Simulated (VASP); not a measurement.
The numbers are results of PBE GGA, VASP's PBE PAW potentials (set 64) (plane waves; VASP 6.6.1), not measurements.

A VASP calculation is set up with these files.

### INCAR
```
SYSTEM = CdSe
PREC = Accurate
ENCUT = 300
EDIFF = 1E-6
NELM = 100
ALGO = Normal
LREAL = .FALSE.
LASPH = .TRUE.
ISMEAR = 0
SIGMA = 0.01
GGA = PE
LMAXMIX = 4
LWAVE = .FALSE.
LCHARG = .FALSE.
ISIF = 2
```

**KPOINTS**
```
Automatic
0
gamma
5 5 5
0 0 0
```

POSCAR:
```
CdSe
1
    0.0000000000     3.0128560000     3.0128560000
    3.0128560000     0.0000000000     3.0128560000
    3.0128560000     3.0128560000     0.0000000000
Cd Se
1 1
Direct
  0.0000000000   0.0000000000   0.0000000000
  0.7500000000   0.7500000000   0.7500000000
```

POTCAR, in this order: Cd Se (PBE.64 set). Program: vasp_std.

At this cut-off the stress carries a Pulay error, which pulls relaxed volumes low.

**Question.** Predict the energy per atom (σ→0), pressure, band gap (on the k-mesh).

**Answer.** 
| Property | Result |
|---|---|
| energy per atom (σ→0) | -2.705 eV/atom |
| band gap (on the k-mesh) | 0.66 eV |
| pressure | 4.96 GPa |

OSZICAR:
```
...
DAV:   6    -0.543421440598E+01    0.35478E+00   -0.63771E-01   315   0.104E+01    0.544E+00
DAV:   7    -0.540899128796E+01    0.25223E-01   -0.18511E-01   290   0.315E+00    0.221E+00
DAV:   8    -0.540932608239E+01   -0.33479E-03   -0.16817E-02   265   0.183E+00    0.260E-01
DAV:   9    -0.540942181755E+01   -0.95735E-04   -0.21389E-03   295   0.695E-01    0.536E-02
DAV:  10    -0.540948955662E+01   -0.67739E-04   -0.24132E-04   270   0.220E-01    0.454E-02
DAV:  11    -0.540953001381E+01   -0.40457E-04   -0.70891E-05   270   0.631E-02    0.118E-02
DAV:  12    -0.540952969880E+01    0.31501E-06   -0.66122E-06   300   0.373E-02
   1 F= -.54095297E+01 E0= -.54095297E+01  d E =-.158989E-33
```

The structure is zinc-blende CdSe from a computed database's entry, with its cell rescaled; the positive pressure shows that it is compressed at this level. How the phase stands against other phases isn't given here. The cell was not relaxed at this level. The run is one of a series of settings (AEXX removed, HFRCUT removed, ISYM removed, LHFCALC removed, PRECFOCK removed against the base run), some of them coarse on purpose.
